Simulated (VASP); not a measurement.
Level of theory: PBE GGA, VASP's PBE PAW potentials (set 64) (plane waves; VASP).

The input files of a VASP run:

INCAR:
```
LASPH  =  .TRUE.   ! aspherical one-centre terms
ALGO  =  Normal
SIGMA  =  0.1   ! width (eV)
EDIFF  =  1E-6
SYSTEM  =  Rh
PREC  =  Accurate
ISIF  =  2
LCHARG  =  .FALSE.
ENCUT  =  300
NELM  =  100
LWAVE  =  .FALSE.
LREAL  =  .FALSE.   ! projection in real space or not
LMAXMIX  =  4   ! l cut-off of mixed one-centre charges
GGA  =  PE
ISMEAR  =  0   ! Gaussian
```

### KPOINTS
```
Automatic mesh
0
Gamma
12 12 12
0.5 0.5 0.5
```

**POSCAR**
```
Rh
1.8850970
  0.0000000000   1.0000000000   1.0000000000
  1.0000000000   0.0000000000   1.0000000000
  1.0000000000   1.0000000000   0.0000000000
Rh
1
Cart
  0.0000000000   0.0000000000   0.0000000000
```

POTCAR, in this order: Rh_pv (PBE.64 set). Program: vasp_std.

At this cut-off the stress carries a Pulay error, which pulls relaxed volumes low.

Problem. Estimate the energy per atom (σ→0), pressure, band gap (on the k-mesh).

Solution. 
The energy per atom (σ→0) is -7.238 eV/atom and the band gap (on the k-mesh) comes out as none (metal, semimetal or under 0.01 eV). The pressure is 13.24 GPa.

OSZICAR:
```
...
DAV:   5    -0.772562005477E+01   -0.60445E-04   -0.60444E-04  4573   0.262E-01    0.107E+01
DAV:   6    -0.726504519576E+01    0.46057E+00   -0.10268E+00  4181   0.151E+01    0.395E+00
DAV:   7    -0.724471517011E+01    0.20330E-01   -0.24156E-02  4523   0.202E+00    0.180E+00
DAV:   8    -0.724089970101E+01    0.38155E-02   -0.34668E-03  4160   0.948E-01    0.202E-01
DAV:   9    -0.724078610615E+01    0.11359E-03   -0.66049E-05  4658   0.125E-01    0.148E-02
DAV:  10    -0.724078845633E+01   -0.23502E-05   -0.17597E-06  3621   0.168E-02    0.183E-03
DAV:  11    -0.724078842212E+01    0.34214E-07   -0.16817E-07  2230   0.594E-03
   1 F= -.72407884E+01 E0= -.72376469E+01  d E =-.628300E-02
```

The structure comes from a computed database's Rh entry; how it stands against other phases isn't given here. The cell was not relaxed at this level.
